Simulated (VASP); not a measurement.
Calculation: PBEsol GGA, VASP's PBE PAW potentials (set 64) (plane waves; VASP).

VASP input:

### POSCAR
```
Li2O
1.0
  0.0000000000   2.2954004993   2.2954004993
  2.2954004993   0.0000000000   2.2954004993
  2.2954004993   2.2954004993   0.0000000000
Li O
2 1
Cartesian
  1.1477002496   1.1477002496   1.1477002496
  3.4431007490   3.4431007490   3.4431007490
  2.2954004993   4.5908009986   2.2954004993
```

INCAR:
```
# general
SYSTEM = Li2O
PREC   = Accurate
ENCUT  = 620
LREAL  = .False.
LASPH  = .True.

# electronic loop
EDIFF  = 1E-6
NELM   = 100
ALGO   = Normal

# smearing
ISMEAR = 0
SIGMA  = 0.05

# functional
GGA    = PS

# ions
IBRION = 2
NSW    = 40
ISIF   = 3
EDIFFG = -0.02

# output
LWAVE  = .False.
LCHARG = .False.
```

**KPOINTS**
```
Automatic mesh
0
Gamma
8 8 8
0 0 0
```

POTCAR, in this order: Li_sv O (PBE.64 set). Program: vasp_std.

Q: Estimate the energy per atom (σ→0), volume per atom, band gap (on the k-mesh).

A: 
```json
{
  "energy per atom (σ→0)": "-4.917 eV/atom",
  "band gap (on the k-mesh)": "4.86 eV",
  "volume_per_atom": "8.02 Å³/atom"
}
```

**OSZICAR**
```
...
   1 F= -.14751839E+02 E0= -.14751839E+02  d E =-.147518E+02
       N       E                     dE             d eps       ncg     rms          rms(c)
DAV:   1    -0.147538725451E+02   -0.20335E-02   -0.31566E-02   588   0.173E+00    0.324E-01
DAV:   2    -0.147522929312E+02    0.15796E-02   -0.10928E-02   602   0.819E-01    0.975E-02
DAV:   3    -0.147522137562E+02    0.79175E-04   -0.30703E-04   650   0.167E-01    0.576E-02
DAV:   4    -0.147521862223E+02    0.27534E-04   -0.55598E-05   978   0.682E-02    0.672E-03
DAV:   5    -0.147521858302E+02    0.39210E-06   -0.56295E-06   638   0.249E-02
   2 F= -.14752186E+02 E0= -.14752186E+02  d E =-.346857E-03
```

The compound is Li2O in the antifluorite structure. This run relaxes it. Symmetry was kept, so distortions that lower it aren't found.
